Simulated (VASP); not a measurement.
Input:

```xyz
5
Lattice="4.4973 0.0000 0.0000 0.0000 4.4973 0.0000 0.0000 0.0000 4.4973" Properties=species:S:1:pos:R:3 pbc="T T T"
Rb     0.0000     0.0000     0.0000
Cd     2.2486     2.2486     2.2486
F      0.0000     2.2486     2.2486
F      2.2486     0.0000     2.2486
F      2.2486     2.2486     0.0000
```

Calculation: PBE GGA, VASP's PBE PAW potentials (set 64) (plane waves; VASP). Numerical set-up: 500 eV cut-off, 5×5×5 Γ-centred mesh, Gaussian smearing of 0.050 eV, potentials Rb_sv Cd F.

Problem. Predict the energy per atom (σ→0).

Solution. 
```
Property                        Value
---------------------  --------------
energy per atom (σ→0)  -3.863 eV/atom
```

Only differences to runs with the same potentials and settings are physical.

The structure comes from a computed database's RbCdF3 entry (Pm-3m); how it stands against other phases isn't given here. It was relaxed first.
